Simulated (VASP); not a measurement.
Input:

```
PtTe2
1.0
    2.01500    -3.49008     0.00000
    2.01500     3.49008     0.00000
    0.00000     0.00000     5.22000
Te Pt
2 1
Direct
  0.31485   0.67056   0.25880
  0.68310   0.33536   0.74251
  0.00205   0.99408   0.99869
```

Level of theory: PBE GGA, VASP's PBE PAW potentials (set 64) (plane waves; VASP). Run with 300 eV cut-off, 6×6×4 Γ-centred mesh, Fermi-Dirac smearing of 0.10 eV, potentials Te Pt.

At this cut-off the stress carries a Pulay error, which pulls relaxed volumes low.

Question: Give the stress tensor in GPa (positive for a compressed cell).

Answer: 
```
 3.97   0.42   0.89
 0.42   6.51  -2.23
 0.89  -2.23   4.33
```
The pressure is its mean diagonal, 4.94 GPa.

The structure is a typed PtTe2 crystal. The cell was not relaxed at this level, atoms are displaced from their ideal sites. The k-mesh is coarse (spacing up to 0.30 per Å, 2π included), so the numbers may not be converged in it.
